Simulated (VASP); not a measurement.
All values below come from SCAN meta-GGA, VASP's PBE PAW potentials (set 64) (plane waves; VASP).

VASP ran on this input.

**INCAR**
```
LREAL=.FALSE.   ! projection in real space or not
NELM=200   ! most electronic steps
SIGMA=0.01
ENCUT=520
LWAVE=.FALSE.
ISYM=0
PREC=Normal
ISMEAR=0   ! Gaussian
ALGO=All   ! all-band CG
LASPH=.TRUE.   ! aspherical one-centre terms
NUPDOWN=0
LCHARG=.FALSE.
LORBIT=10
LMIXTAU=.TRUE.
MAGMOM=0
ISPIN=2   ! spin-polarised
SYSTEM=Ca atom
METAGGA=SCAN
EDIFF=1E-6
```

**KPOINTS**
```
Automatic mesh
0
Gamma
1 1 1
0 0 0
```

POSCAR:
```
Ca atom
12.0
  1.0000000000   0.0000000000   0.0000000000
  0.0000000000   1.0416666667   0.0000000000
  0.0000000000   0.0000000000   1.0833333333
Ca
1
Direct
  0.0000000000   0.0000000000   0.0000000000
```

POTCAR, in this order: Ca_sv (PBE.64 set). Program: vasp_gam. Read from the step before: WAVECAR.

Output of the run:

OSZICAR:
```
...
SDA:  17    -0.754644500369E+01    0.11321E-05   -0.10490E-02     9   0.143E-03   0.177E-03
 trl  18    -0.754644470271E+01    0.30098E-06   -0.96962E-03     9   0.143E-03   0.141E-03
SDA:  19    -0.754644442693E+01    0.57676E-06   -0.96962E-03     9   0.142E-03   0.141E-03
 trl  20    -0.754644384485E+01    0.58207E-06   -0.99826E-03     9   0.142E-03   0.141E-03
SDA:  21    -0.754644348788E+01    0.93905E-06   -0.99826E-03     9   0.149E-03   0.141E-03
 trl  22    -0.754644301136E+01    0.47652E-06   -0.10339E-02     9   0.149E-03   0.148E-03
SDA:  23    -0.754644226601E+01    0.12219E-05   -0.10339E-02     9   0.158E-03   0.148E-03
 trl  24    -0.754644223317E+01    0.32838E-07   -0.10461E-02     9   0.158E-03   0.157E-03
SDA:  25    -0.754644206416E+01    0.20185E-06   -0.10461E-02     9   0.158E-03   0.156E-03
 trl  26    -0.754644080843E+01    0.12557E-05   -0.10642E-02     9   0.158E-03   0.157E-03
SDA:  27    -0.754644052680E+01    0.15374E-05   -0.10642E-02     9   0.161E-03   0.157E-03
 trl  28    -0.754643943115E+01    0.10956E-05   -0.10636E-02     9   0.161E-03   0.160E-03
SDA:  29    -0.754643902500E+01    0.15018E-05   -0.10636E-02     9   0.166E-03   0.159E-03
 trl  30    -0.754643839360E+01    0.63140E-06   -0.10488E-02     9   0.166E-03   0.165E-03
SDA:  31    -0.754643803641E+01    0.98860E-06   -0.10488E-02     9   0.162E-03   0.165E-03
 trl  32    -0.754643671932E+01    0.13171E-05   -0.10572E-02     9   0.162E-03   0.161E-03
SDA:  33    -0.754643606590E+01    0.19705E-05   -0.10572E-02     9   0.168E-03   0.161E-03
 trl  34    -0.754643571848E+01    0.34742E-06   -0.10371E-02     9   0.168E-03   0.167E-03
SDA:  35    -0.754643502893E+01    0.10370E-05   -0.10371E-02     9   0.182E-03   0.167E-03
 trl  36    -0.754643314937E+01    0.18796E-05   -0.10457E-02     9   0.182E-03   0.181E-03
SDA:  37    -0.754643238945E+01    0.26395E-05   -0.10457E-02     9   0.199E-03   0.181E-03
 trl  38    -0.754643121744E+01    0.11720E-05   -0.10297E-02     9   0.199E-03   0.198E-03
SDA:  39    -0.754643062091E+01    0.17685E-05   -0.10297E-02     9   0.219E-03   0.197E-03
 trl  40    -0.754642922308E+01    0.13978E-05   -0.10253E-02     9   0.219E-03   0.217E-03
SDA:  41    -0.754642861980E+01    0.20011E-05   -0.10253E-02     9   0.238E-03   0.217E-03
 trl  42    -0.754642771039E+01    0.90941E-06   -0.10046E-02     9   0.238E-03   0.236E-03
SDA:  43    -0.754642679709E+01    0.18227E-05   -0.10046E-02     9   0.249E-03   0.236E-03
 trl  44    -0.754642511400E+01    0.16831E-05   -0.99714E-03     9   0.249E-03   0.247E-03
SDA:  45    -0.754642438526E+01    0.24118E-05   -0.99714E-03     9   0.260E-03   0.246E-03
 trl  46    -0.754642269197E+01    0.16933E-05   -0.97398E-03     9   0.260E-03   0.258E-03
SDA:  47    -0.754642181929E+01    0.25660E-05   -0.97398E-03     9   0.274E-03   0.257E-03
 trl  48    -0.754641977062E+01    0.20487E-05   -0.96749E-03     9   0.274E-03   0.272E-03
SDA:  49    -0.754641874747E+01    0.30718E-05   -0.96749E-03     9   0.294E-03   0.271E-03
 trl  50    -0.754641680936E+01    0.19381E-05   -0.95114E-03     9   0.294E-03   0.292E-03
SDA:  51    -0.754641579198E+01    0.29555E-05   -0.95114E-03     9   0.317E-03   0.291E-03
 trl  52    -0.754641371833E+01    0.20736E-05   -0.93759E-03     9   0.317E-03   0.315E-03
SDA:  53    -0.754641266971E+01    0.31223E-05   -0.93759E-03     9   0.321E-03   0.314E-03
 trl  54    -0.754641066165E+01    0.20081E-05   -0.92166E-03     9   0.321E-03   0.319E-03
SDA:  55    -0.754640964620E+01    0.30235E-05   -0.92166E-03     9   0.315E-03   0.318E-03
 trl  56    -0.754640771396E+01    0.19322E-05   -0.90849E-03     9   0.315E-03   0.313E-03
SDA:  57    -0.754640670403E+01    0.29422E-05   -0.90849E-03     9   0.308E-03   0.312E-03
 trl  58    -0.754640482730E+01    0.18767E-05   -0.89423E-03     9   0.308E-03   0.307E-03
SDA:  59    -0.754640387040E+01    0.28336E-05   -0.89423E-03     9   0.315E-03   0.306E-03
 trl  60    -0.754640200454E+01    0.18659E-05   -0.88172E-03     9   0.315E-03   0.314E-03
SDA:  61    -0.754640107032E+01    0.28001E-05   -0.88172E-03     9   0.313E-03   0.313E-03
 trl  62    -0.754639922825E+01    0.18421E-05   -0.87136E-03     9   0.313E-03   0.311E-03
SDA:  63    -0.754639828321E+01    0.27871E-05   -0.87136E-03     9   0.317E-03   0.311E-03
 trl  64    -0.754639644608E+01    0.18371E-05   -0.86069E-03     9   0.317E-03   0.316E-03
SDA:  65    -0.754639550837E+01    0.27748E-05   -0.86069E-03     9   0.310E-03   0.315E-03
 trl  66    -0.754639372388E+01    0.17845E-05   -0.85111E-03     9   0.310E-03   0.309E-03
SDA:  67    -0.754639284411E+01    0.26643E-05   -0.85111E-03     9   0.313E-03   0.308E-03
 trl  68    -0.754639114796E+01    0.16962E-05   -0.84185E-03     9   0.313E-03   0.312E-03
SDA:  69    -0.754639028864E+01    0.25555E-05   -0.84185E-03     9   0.318E-03   0.311E-03
 trl  70    -0.754638861224E+01    0.16764E-05   -0.83356E-03     9   0.318E-03   0.317E-03
SDA:  71    -0.754638776522E+01    0.25234E-05   -0.83356E-03     9   0.320E-03   0.316E-03
 trl  72    -0.754638616859E+01    0.15966E-05   -0.82457E-03     9   0.320E-03   0.318E-03
SDA:  73    -0.754638536415E+01    0.24011E-05   -0.82457E-03     9   0.319E-03   0.318E-03
 trl  74    -0.754638379662E+01    0.15675E-05   -0.81698E-03     9   0.319E-03   0.318E-03
SDA:  75    -0.754638302248E+01    0.23417E-05   -0.81698E-03     9   0.317E-03   0.317E-03
 trl  76    -0.754638153731E+01    0.14852E-05   -0.80989E-03     9   0.317E-03   0.316E-03
SDA:  77    -0.754638080807E+01    0.22144E-05   -0.80989E-03     9   0.315E-03   0.315E-03
 trl  78    -0.754637938756E+01    0.14205E-05   -0.80296E-03     9   0.315E-03   0.314E-03
SDA:  79    -0.754637868295E+01    0.21251E-05   -0.80296E-03     9   0.312E-03   0.313E-03
 trl  80    -0.754637735460E+01    0.13283E-05   -0.79624E-03     9   0.312E-03   0.311E-03
SDA:  81    -0.754637669310E+01    0.19898E-05   -0.79624E-03     9   0.309E-03   0.310E-03
 trl  82    -0.754637544091E+01    0.12522E-05   -0.78994E-03     9   0.309E-03   0.308E-03
SDA:  83    -0.754637480217E+01    0.18909E-05   -0.78994E-03     9   0.306E-03   0.308E-03
 trl  84    -0.754637362783E+01    0.11743E-05   -0.78446E-03     9   0.306E-03   0.305E-03
SDA:  85    -0.754637304406E+01    0.17581E-05   -0.78446E-03     9   0.303E-03   0.305E-03
 trl  86    -0.754637193408E+01    0.11100E-05   -0.77967E-03     9   0.303E-03   0.303E-03
SDA:  87    -0.754637137977E+01    0.16643E-05   -0.77967E-03     9   0.300E-03   0.302E-03
 trl  88    -0.754637034105E+01    0.10387E-05   -0.77561E-03     9   0.300E-03   0.300E-03
SDA:  89    -0.754636982379E+01    0.15560E-05   -0.77561E-03     9   0.298E-03   0.299E-03
 trl  90    -0.754636884765E+01    0.97614E-06   -0.77079E-03     9   0.298E-03   0.297E-03
SDA:  91    -0.754636835351E+01    0.14703E-05   -0.77079E-03     9   0.295E-03   0.297E-03
 trl  92    -0.754636741918E+01    0.93433E-06   -0.76565E-03     9   0.295E-03   0.295E-03
SDA:  93    -0.754636693697E+01    0.14165E-05   -0.76565E-03     9   0.293E-03   0.295E-03
 trl  94    -0.754636601789E+01    0.91908E-06   -0.76286E-03     9   0.293E-03   0.292E-03
SDA:  95    -0.754636555386E+01    0.13831E-05   -0.76286E-03     9   0.291E-03   0.292E-03
 trl  96    -0.754636471532E+01    0.83855E-06   -0.75975E-03     9   0.291E-03   0.290E-03
SDA:  97    -0.754636429899E+01    0.12549E-05   -0.75975E-03     9   0.288E-03   0.290E-03
 trl  98    -0.754636352298E+01    0.77601E-06   -0.75620E-03     9   0.288E-03   0.288E-03
SDA:  99    -0.754636312371E+01    0.11753E-05   -0.75620E-03     9   0.286E-03   0.288E-03
 trl 100    -0.754636239534E+01    0.72836E-06   -0.75369E-03     9   0.286E-03   0.286E-03
SDA: 101    -0.754636201397E+01    0.11097E-05   -0.75369E-03     9   0.284E-03   0.286E-03
 trl 102    -0.754636133680E+01    0.67717E-06   -0.74968E-03     9   0.284E-03   0.284E-03
SDA: 103    -0.754636099339E+01    0.10206E-05   -0.74968E-03     9   0.283E-03   0.284E-03
 trl 104    -0.754636038399E+01    0.60940E-06   -0.74663E-03     9   0.283E-03   0.282E-03
SDA: 105    -0.754636007486E+01    0.91852E-06   -0.74663E-03     9   0.281E-03   0.282E-03
   1 F= -.75463601E+01 E0= -.75463601E+01  d E =-.320113E-23  mag=     0.0000
```

### OUTCAR
```
------------------------ aborting loop because EDIFF is reached ----------------------------------------
  FORCE on cell =-STRESS in cart. coord.  units (eV):
  Direction    XX          YY          ZZ          XY          YZ          ZX
  --------------------------------------------------------------------------------------
  Total        0.0426063      0.0400214      0.0519425     -0.0000164      0.0000056     -0.0000335
  in kB        0.0350066      0.0328828      0.0426775     -0.0000135      0.0000046     -0.0000275
  external PRESSURE =       0.0368556 kB  Pullay stress =       0.0000000 kB
  volume of cell :     1950.00
      direct lattice vectors                 reciprocal lattice vectors
    12.000000000  0.000000000  0.000000000     0.083333333  0.000000000  0.000000000
     0.000000000 12.500000000  0.000000000     0.000000000  0.080000000  0.000000000
     0.000000000  0.000000000 13.000000000     0.000000000  0.000000000  0.076923077
 POSITION                                       TOTAL-FORCE (eV/Angst)
 -----------------------------------------------------------------------------------
      0.00000      0.00000      0.00000        -0.000024     -0.000017     -0.000013
 -----------------------------------------------------------------------------------
    total drift:                               -0.000024     -0.000017     -0.000013
  FREE ENERGIE OF THE ION-ELECTRON SYSTEM (eV)
  ---------------------------------------------------
  free  energy   TOTEN  =        -7.5463600749 eV

  energy  without entropy=       -7.5463600749  energy(sigma->0) =       -7.54636007

 total charge

# of ion       s       p       d       tot
------------------------------------------
    1        2.174   5.794   0.000   7.967

 magnetization (x)

# of ion       s       p       d       tot
------------------------------------------
    1        0.000  -0.000  -0.000   0.000
```
(Selected blocks of OUTCAR.)

The atom is in its closed-shell 4s² singlet, the ground state of Ca.

The cell is a free atom in a box.
